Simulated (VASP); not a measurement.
Calculation: PBE GGA, VASP's PBE PAW potentials (set 64) (plane waves; VASP). The cell is an ordered 2×2×2 zinc-blende supercell standing for an AlAs–GaAs alloy. The X and L points of the primitive cell fold onto its Γ, so band edges that both lie at Γ don't show that the alloy's gap is direct.

Input for VASP

POSCAR:
```
Al7GaAs8
1.0
  0.0000000000   5.7337515738   5.7337515738
  5.7337515738   0.0000000000   5.7337515738
  5.7337515738   5.7337515738   0.0000000000
Al As Ga
7 8 1
direct
  0.9998658257   0.0001341743   0.9998658257
  0.9998658257   0.0001341743   0.5001341743
  0.9998658257   0.4998658257   0.5001341743
  0.5001341743   0.0001341743   0.9998658257
  0.5000000000   0.0000000000   0.5000000000
  0.5001341743   0.4998658257   0.9998658257
  0.5001341743   0.4998658257   0.5001341743
  0.1252921052   0.1241236844   0.1252921052
  0.1249871483   0.1250042839   0.6250042839
  0.1252921052   0.6252921052   0.1252921052
  0.1252921052   0.6252921052   0.6241236844
  0.6250042839   0.1250042839   0.1249871483
  0.6250042839   0.1250042839   0.6250042839
  0.6241236844   0.6252921052   0.1252921052
  0.6250042839   0.6249871483   0.6250042839
  0.0000000000   0.5000000000   0.0000000000
```

**KPOINTS**
```
Automatic mesh
0
Gamma
3 3 3
0 0 0
```

INCAR:
```
! general
SYSTEM   =  Al7GaAs8
PREC     =  Accurate
ENCUT    =  400
LREAL    =  Auto
LASPH    =  .TRUE.

! electronic loop
EDIFF    =  1E-6
NELM     =  100
ALGO     =  Normal
LMAXMIX  =  4

! smearing
ISMEAR   =  0
SIGMA    =  0.05

! functional
GGA      =  PE

! ions
IBRION   =  2
NSW      =  60
ISIF     =  3
EDIFFG   =  -0.02

! output
LWAVE    =  .FALSE.
LCHARG   =  .FALSE.
```

POTCAR, in this order: Al As Ga_d (PBE.64 set). Program: vasp_std.

Output

### OUTCAR
```
 ion  position               nearest neighbor table
   1  1.000  0.000  1.000-  10 2.48   8 2.48   9 2.48  12 2.48
   2  1.000  0.000  0.500-   8 2.48  11 2.48   9 2.48  13 2.48
   3  1.000  0.500  0.500-  10 2.48  11 2.48   9 2.48  15 2.48
   4  0.500  0.000  1.000-   8 2.48  14 2.48  12 2.48  13 2.48
   5  0.500  0.000  0.500-  13 2.48   9 2.48  15 2.48  12 2.48
   6  0.500  0.500  1.000-  10 2.48  14 2.48  12 2.48  15 2.48
   7  0.500  0.500  0.500-  11 2.48  14 2.48  15 2.48  13 2.48
   8  0.125  0.124  0.125-   2 2.48   4 2.48   1 2.48  16 2.49
   9  0.125  0.125  0.625-   2 2.48   1 2.48   3 2.48   5 2.48
  10  0.125  0.625  0.125-   1 2.48   3 2.48   6 2.48  16 2.49
  11  0.125  0.625  0.624-   2 2.48   7 2.48   3 2.48  16 2.49
  12  0.625  0.125  0.125-   4 2.48   1 2.48   6 2.48   5 2.48
  13  0.625  0.125  0.625-   2 2.48   4 2.48   7 2.48   5 2.48
  14  0.624  0.625  0.125-   4 2.48   7 2.48   6 2.48  16 2.49
  15  0.625  0.625  0.625-   7 2.48   6 2.48   3 2.48   5 2.48
  16  0.000  0.500  0.000-   8 2.49  11 2.49  14 2.49  10 2.49
  LATTYP: Found a face centered cubic cell.
 ALAT       =    11.4675031476
 Subroutine PRICEL returns:
 Original cell was already a primitive cell.
 Subroutine GETGRP returns: Found 24 space group operations
The static configuration has the point symmetry C_2v.
 The point group associated with its full space group is T_d .
The dynamic configuration has the point symmetry C_2v.
 Subroutine INISYM returns: Found 24 space group operations
 Subroutine IBZKPT returns following result:
 Found      4 irreducible k-points:

 Following reciprocal coordinates:
            Coordinates               Weight
  0.000000  0.000000  0.000000      1.000000
  0.333333  0.000000  0.000000      8.000000
  0.333333  0.333333  0.000000      6.000000
 -0.333333  0.333333  0.000000     12.000000
   k-points           NKPTS =      4   k-points in BZ     NKDIM =      4   number of bands    NBANDS=     46
   number of dos      NEDOS =    301   number of ions     NIONS =     16
   total plane-waves  NPLWV = 157464
   dimension x,y,z NGX =    54 NGY =   54 NGZ =   54
   dimension x,y,z NGXF=   108 NGYF=  108 NGZF=  108
...
```

**OSZICAR**
```
       N       E                     dE             d eps       ncg     rms          rms(c)
DAV:   1     0.331740147370E+03    0.33174E+03   -0.24303E+04   368   0.117E+03
DAV:   2    -0.324170283193E+02   -0.36416E+03   -0.34916E+03   438   0.233E+02
DAV:   3    -0.737273665467E+02   -0.41310E+02   -0.40731E+02   422   0.835E+01
DAV:   4    -0.755061250627E+02   -0.17788E+01   -0.17675E+01   458   0.200E+01
DAV:   5    -0.755618824616E+02   -0.55757E-01   -0.55603E-01   520   0.302E+00    0.875E+00
DAV:   6    -0.740943824020E+02    0.14675E+01   -0.27216E+00   482   0.826E+00    0.506E+00
DAV:   7    -0.738712132326E+02    0.22317E+00   -0.14554E+00   442   0.354E+00    0.175E+00
DAV:   8    -0.738760117822E+02   -0.47985E-02   -0.12568E-01   472   0.215E+00    0.297E-01
DAV:   9    -0.738772550329E+02   -0.12433E-02   -0.90432E-03   522   0.926E-01    0.157E-01
DAV:  10    -0.738781771483E+02   -0.92212E-03   -0.15627E-03   426   0.184E-01    0.468E-02
DAV:  11    -0.738783634165E+02   -0.18627E-03   -0.26242E-04   444   0.773E-02    0.218E-02
DAV:  12    -0.738783732866E+02   -0.98701E-05   -0.37755E-05   458   0.320E-02    0.608E-03
DAV:  13    -0.738783765937E+02   -0.33071E-05   -0.12206E-05   450   0.143E-02    0.283E-03
DAV:  14    -0.738783768926E+02   -0.29889E-06   -0.50553E-07   298   0.509E-03
   1 F= -.73878377E+02 E0= -.73878377E+02  d E =-.738784E+02
       N       E                     dE             d eps       ncg     rms          rms(c)
DAV:   1    -0.738786402204E+02   -0.26363E-03   -0.83551E-03   406   0.398E-01    0.437E-02
DAV:   2    -0.738786484888E+02   -0.82684E-05   -0.65728E-04   466   0.123E-01    0.220E-02
DAV:   3    -0.738786386588E+02    0.98300E-05   -0.47003E-05   504   0.355E-02    0.869E-03
DAV:   4    -0.738786380180E+02    0.64083E-06   -0.51266E-06   442   0.118E-02
   2 F= -.73878638E+02 E0= -.73878638E+02  d E =-.261125E-03
```

File OUTCAR:
```
------------------------ aborting loop because EDIFF is reached ----------------------------------------
  FORCE on cell =-STRESS in cart. coord.  units (eV):
  Direction    XX          YY          ZZ          XY          YZ          ZX
  --------------------------------------------------------------------------------------
  Total        0.0463988      0.0463988      0.0463988     -0.0000000     -0.0000000      0.0000000
  in kB        0.1972811      0.1972811      0.1972811     -0.0000000     -0.0000000      0.0000000
  external PRESSURE =       0.1972811 kB  Pullay stress =       0.0000000 kB
  volume of cell :      376.82
      direct lattice vectors                 reciprocal lattice vectors
    -0.000000000  5.732805218  5.732805218    -0.087217336  0.087217336  0.087217336
     5.732805218 -0.000000000  5.732805218     0.087217336 -0.087217336  0.087217336
     5.732805218  5.732805218 -0.000000000     0.087217336  0.087217336 -0.087217336
 POSITION                                       TOTAL-FORCE (eV/Angst)
 -----------------------------------------------------------------------------------
      5.73281     11.46353      5.73281         0.000000     -0.005533      0.000000
      2.86848      8.59921      5.73281         0.005533     -0.000000     -0.000000
      5.73281      8.59921      8.59713         0.000000     -0.000000     -0.005533
      5.73281      8.59921      2.86848         0.000000     -0.000000      0.005533
      8.59921      5.73281      8.59921         0.000000     -0.000000      0.000000
      8.59713      8.59921      5.73281        -0.005533     -0.000000      0.000000
      5.73281      5.73488      5.73281         0.000000      0.005533     -0.000000
      1.42871      1.43769      1.42871        -0.009202      0.009202     -0.009202
      4.29963      4.29958      1.43318        -0.000612      0.000612      0.000612
      4.30409      1.43769      4.30409         0.009202      0.009202      0.009202
      7.16152      4.29512      4.30409        -0.009202     -0.009202      0.009202
      1.43318      4.29958      4.29963         0.000612      0.000612     -0.000612
      4.29963      7.16603      4.29963        -0.000612     -0.000612     -0.000612
      4.30409      4.29512      7.16152         0.009202     -0.009202     -0.009202
      7.16598      7.16603      7.16598         0.000612     -0.000612      0.000612
      8.59921      5.73281      2.86640         0.000000     -0.000000      0.000000
 -----------------------------------------------------------------------------------
    total drift:                               -0.000004     -0.000004     -0.000004
  FREE ENERGIE OF THE ION-ELECTRON SYSTEM (eV)
  ---------------------------------------------------
  free  energy   TOTEN  =       -73.8786380180 eV

  energy  without entropy=      -73.8786380180  energy(sigma->0) =      -73.87863802

 reached required accuracy - stopping structural energy minimisation
```
(Selected blocks of OUTCAR.)

**CONTCAR**
```
Al7GaAs8
   1.00000000000000
    -0.0000000000000000    5.7328052177111628    5.7328052177111628
     5.7328052177111628   -0.0000000000000000    5.7328052177111628
     5.7328052177111628    5.7328052177111628   -0.0000000000000000
  Al              As              Ga
     7     8     1
Direct
     0.9998189255948936    0.0001810744051064    0.9998189255948936
     0.9998189255948936    0.0001810744051064    0.5001810744051064
     0.9998189255948936    0.4998189255948937    0.5001810744051064
     0.5001810744051064    0.0001810744051064    0.9998189255948936
     0.5000000000000000    1.0000000000000000    0.5000000000000000
     0.5001810744051064    0.4998189255948937    0.9998189255948936
     0.5001810744051064    0.4998189255948937    0.5001810744051064
     0.1253913730068102    0.1238258809795764    0.1253913730068102
     0.1249941708269928    0.1250019430576667    0.6250019430576667
     0.1253913730068102    0.6253913730068102    0.1253913730068102
     0.1253913730068102    0.6253913730068102    0.6238258809795765
     0.6250019430576667    0.1250019430576667    0.1249941708269928
     0.6250019430576667    0.1250019430576667    0.6250019430576667
     0.6238258809795765    0.6253913730068102    0.1253913730068102
     0.6250019430576667    0.6249941708269928    0.6250019430576667
     0.0000000000000000    0.5000000000000000    1.0000000000000000
```

**OUTCAR**
```
 val. band max:        3.5733250622   @ k =   0.0000   0.0000   0.0000

 cond. band min:       4.7154261961   @ k =   0.0000   0.0000   0.0000


 Fermi energy:         3.8062198252

 k-point     1 :       0.0000    0.0000    0.0000
  band No.  band energies     occupation
      1     -10.8477      2.00000
      2     -10.8477      2.00000
      3     -10.8477      2.00000
      4     -10.7791      2.00000
      5     -10.7791      2.00000
      6      -8.1829      2.00000
      7      -6.8744      2.00000
      8      -6.7828      2.00000
      9      -6.7828      2.00000
     10      -6.7828      2.00000
     11      -6.2683      2.00000
     12      -6.2683      2.00000
     13      -6.2683      2.00000
     14      -2.4806      2.00000
     15      -1.8861      2.00000
     16      -1.8861      2.00000
     17      -1.8861      2.00000
     18      -1.8412      2.00000
     19      -1.7755      2.00000
     20      -1.7755      2.00000
     21       1.4272      2.00000
     22       1.4272      2.00000
     23       1.4272      2.00000
     24       1.4288      2.00000
     25       1.4288      2.00000
     26       1.4288      2.00000
     27       2.7168      2.00000
     28       2.7168      2.00000
     29       2.7168      2.00000
     30       2.7327      2.00000
     31       2.7327      2.00000
     32       2.7655      2.00000
     33       2.7655      2.00000
     34       2.7655      2.00000
     35       3.5733      2.00000
     36       3.5733      2.00000
     37       3.5733      2.00000
     38       4.7154      0.00000
     39       5.0744      0.00000
     40       5.0744      0.00000
     41       5.0744      0.00000
     42       5.3442      0.00000
     43       5.5615      0.00000
     44       5.5615      0.00000
     45       5.5615      0.00000
     46       5.7190      0.00000

 k-point     2 :       0.3333    0.0000    0.0000
  band No.  band energies     occupation
      1     -10.8481      2.00000
      2     -10.8476      2.00000
...
```
